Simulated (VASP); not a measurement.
Here is the system:

```
CELL_PARAMETERS angstrom
      4.07178     0.00000     0.00000
      0.00000     4.05393     0.00000
      0.00000     0.00000     5.15519
ATOMIC_POSITIONS crystal
  Pb 0.50000 0.00000 0.76500
  Pb 0.00000 0.50000 0.23500
  O  0.50000 0.50000 0.00000
  O  0.00698 0.00000 0.00000
```

The numbers are results of PBE GGA, VASP's PBE PAW potentials (set 64) (plane waves; VASP), not measurements. Run with 520 eV cut-off, 5×5×4 Γ-centred mesh, Gaussian smearing of 0.050 eV, potentials Pb_d O.

Problem. Predict the energy per atom (σ→0), largest force.

Solution. 
```json
{
  "energy per atom (σ→0)": "-5.371 eV/atom",
  "largest_force": "0.00825 Ha/bohr"
}
```

The absolute energy has meaning only against runs of the same code, potentials and settings.

The compound is PbO in the litharge structure. The cell was not relaxed at this level.
